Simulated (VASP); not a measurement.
A convergence study with VASP on Ni (fcc): one setting is varied, all else stays as given below, so the limit is that of these other settings. The cell's lengths are 1 % over those of the tabulated start, so it is off equilibrium.

```yaml
crystal:
  lattice:
    - [0.00000, 1.77760, 1.77760]
    - [1.77760, 0.00000, 1.77760]
    - [1.77760, 1.77760, 0.00000]
  atoms:
    - { symbol: Ni, position: [0.00000, 0.00000, 0.00000], spin: 0.8 }
```

The numbers are results of PBE GGA, VASP's PBE PAW potentials (set 64) (plane waves; VASP 6.6.1), not measurements. The tightest run used: 1000 eV cut-off, 20×20×20 Γ-centred mesh, first-order Methfessel-Paxton smearing of 0.10 eV, potentials Ni.

### Question
The settings run are ENCUT = 150; ENCUT = 200; ENCUT = 250; ENCUT = 300; ENCUT = 350; ENCUT = 400; ENCUT = 450; ENCUT = 500; ENCUT = 550; ENCUT = 600; ENCUT = 650; ENCUT = 700; ENCUT = 750; ENCUT = 800; ENCUT = 850; ENCUT = 1000. From which on does the stress (every component) stay within 0.1 GPa of the tightest run?

### Answer
From ENCUT = 500 on: it is off by 0.01 there and by no more than 0.1 in any finer run, while ENCUT = 450 is off by 0.19.
```
setting       E (eV/atom)  pressure (GPa)  moment (μB)  plane waves  difference judged (GPa)
------------  -----------  --------------  -----------  -----------  -----------------------
ENCUT = 150        0.6085         -702.00        0.000           59                   696.19
ENCUT = 200       -4.9521         -124.29        0.604           77                   118.48
ENCUT = 250       -5.4328          -19.37        0.631          113                    13.56
ENCUT = 300       -5.4743           -6.13        0.636          141                     0.31
ENCUT = 350       -5.4701           -6.23        0.636          176                     0.42
ENCUT = 400       -5.4652           -6.39        0.635          212                     0.58
ENCUT = 450       -5.4640           -6.00        0.635          262                     0.19
ENCUT = 500       -5.4641           -5.82        0.635          302                     0.01
ENCUT = 550       -5.4640           -5.85        0.635          342                     0.04
ENCUT = 600       -5.4638           -5.90        0.635          388                     0.09
ENCUT = 650       -5.4637           -5.88        0.635          444                     0.07
ENCUT = 700       -5.4638           -5.84        0.635          495                     0.02
ENCUT = 750       -5.4638           -5.81        0.635          544                     0.00
ENCUT = 800       -5.4638           -5.81        0.635          589                     0.00
ENCUT = 850       -5.4638           -5.82        0.635          648                     0.01
ENCUT = 1000      -5.4637           -5.81        0.635          869                     0.00
```

Left out are rungs that failed or repeat a setting and relaxations that didn't move; long series are thinned to 24 rows.

The compound is Ni in the fcc structure. The cell was not relaxed at this level.
